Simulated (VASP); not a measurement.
Computed with PBE GGA, VASP's PBE PAW potentials (set 64) (plane waves; VASP).

VASP input:

KPOINTS:
```
Automatic mesh
0
Gamma
6 6 4
0 0 0
```

### INCAR
```
SYSTEM = ZrSe2
PREC = Accurate; ENCUT = 520; LREAL = .FALSE.
LASPH = .TRUE.
EDIFF = 1E-6; NELM = 100; ALGO = Normal
LMAXMIX = 4
ISMEAR = 0; SIGMA = 0.05
GGA = PE
LWAVE = .TRUE.; LCHARG = .FALSE.
```

### POSCAR
```
ZrSe2
1
    1.9052554822    -3.2999995314     0.0000000000
    1.9052554822     3.2999995314     0.0000000000
    0.0000000000     0.0000000000     6.8962711347
Zr Se
1 2
Direct
  0.0000000000   1.0000000000   0.0000000000
  0.3333330000   0.6666670000   0.2286665964
  0.6666670000   0.3333330000   0.7713334036
```

POTCAR, in this order: Zr_sv Se (PBE.64 set). Program: vasp_std.

The resulting files:

### OSZICAR
```
       N       E                     dE             d eps       ncg     rms          rms(c)
DAV:   1     0.180717039442E+03    0.18072E+03   -0.11628E+04   768   0.134E+03
DAV:   2    -0.979069001639E+01   -0.19051E+03   -0.18751E+03  1000   0.297E+02
DAV:   3    -0.208785225667E+02   -0.11088E+02   -0.11072E+02  1336   0.686E+01
DAV:   4    -0.212979710959E+02   -0.41945E+00   -0.41934E+00  1040   0.101E+01
DAV:   5    -0.213043374165E+02   -0.63663E-02   -0.63661E-02  1200   0.122E+00    0.131E+01
DAV:   6    -0.196412970451E+02    0.16630E+01   -0.79235E+00   936   0.147E+01    0.530E+00
DAV:   7    -0.195859512864E+02    0.55346E-01   -0.48501E-01  1024   0.421E+00    0.246E+00
DAV:   8    -0.195831051228E+02    0.28462E-02   -0.97864E-02   984   0.195E+00    0.499E-01
DAV:   9    -0.195848288515E+02   -0.17237E-02   -0.94301E-03  1144   0.728E-01    0.238E-01
DAV:  10    -0.195851200757E+02   -0.29122E-03   -0.13530E-03   976   0.283E-01    0.718E-02
DAV:  11    -0.195851497106E+02   -0.29635E-04   -0.91915E-05  1048   0.659E-02    0.256E-02
DAV:  12    -0.195851738929E+02   -0.24182E-04   -0.57980E-05   856   0.473E-02    0.104E-02
DAV:  13    -0.195851783478E+02   -0.44548E-05   -0.38279E-06  1040   0.124E-02    0.361E-03
DAV:  14    -0.195851787676E+02   -0.41987E-06   -0.14769E-06   768   0.817E-03
   1 F= -.19585179E+02 E0= -.19585179E+02  d E =-.456210E-11
```

OUTCAR:
```
------------------------ aborting loop because EDIFF is reached ----------------------------------------
  FORCE on cell =-STRESS in cart. coord.  units (eV):
  Direction    XX          YY          ZZ          XY          YZ          ZX
  --------------------------------------------------------------------------------------
  Total       -0.0343672     -0.0343672      0.0219230      0.0000000      0.0000000      0.0000000
  in kB       -0.6349554     -0.6349555      0.4050413      0.0000000      0.0000000      0.0000000
  external PRESSURE =      -0.2882898 kB  Pullay stress =       0.0000000 kB
  volume of cell :       86.72
      direct lattice vectors                 reciprocal lattice vectors
     1.905255482 -3.299999531  0.000000000     0.262431996 -0.151515173  0.000000000
     1.905255482  3.299999531  0.000000000     0.262431996  0.151515173  0.000000000
     0.000000000  0.000000000  6.896271135     0.000000000  0.000000000  0.145005900
  FREE ENERGIE OF THE ION-ELECTRON SYSTEM (eV)
  ---------------------------------------------------
  free  energy   TOTEN  =       -19.5851787676 eV

  energy  without entropy=      -19.5851787676  energy(sigma->0) =      -19.58517877
```
(Selected blocks of OUTCAR.)

File OUTCAR:
```
 val. band max:        3.1202268600   @ k =   0.0000   0.0000   0.0000

 cond. band min:       3.5594171604   @ k =   0.5000  -0.0000   0.5000


 Fermi energy:         3.3414827232

 k-point     1 :       0.0000    0.0000    0.0000
  band No.  band energies     occupation
      1     -46.3770      2.00000
      2     -24.4094      2.00000
      3     -24.3027      2.00000
      4     -24.3026      2.00000
      5      -9.8063      2.00000
      6      -8.8381      2.00000
      7      -1.1224      2.00000
      8       0.6065      2.00000
      9       0.6065      2.00000
     10       2.6367      2.00000
     11       3.1202      2.00000
     12       3.1202      2.00000
     13       4.2274      0.00000
     14       4.2274      0.00000
     15       4.6881      0.00000
     16       7.5298      0.00000

 k-point     2 :       0.1667   -0.0000    0.0000
  band No.  band energies     occupation
      1     -46.3742      2.00000
      2     -24.3995      2.00000
      3     -24.3458      2.00000
      4     -24.3120      2.00000
      5      -9.5799      2.00000
      6      -8.8388      2.00000
      7      -0.7823      2.00000
      8       0.1849      2.00000
      9       0.7228      2.00000
     10       1.5238      2.00000
     11       2.4574      2.00000
     12       2.7760      2.00000
     13       4.1975      0.00000
     14       4.9478      0.00000
     15       5.1167      0.00000
     16       6.9034      0.00000

 k-point     3 :       0.3333   -0.0000    0.0000
  band No.  band energies     occupation
      1     -46.3686      2.00000
      2     -24.4315      2.00000
      3     -24.3786      2.00000
      4     -24.3306      2.00000
      5      -9.1131      2.00000
      6      -8.8045      2.00000
      7      -0.6342      2.00000
      8       0.0126      2.00000
      9       0.2512      2.00000
     10       0.7918      2.00000
     11       1.9961      2.00000
     12       2.0159      2.00000
     13       3.8430      0.00000
...
```

Without a dispersion term in the relaxation, distances and binding between the weakly bound layers, chains or molecules are unreliable, and so is what depends on them.

The compound is ZrSe2 in the 1T layered structure. It was relaxed first, which changed the volume by +15 %.
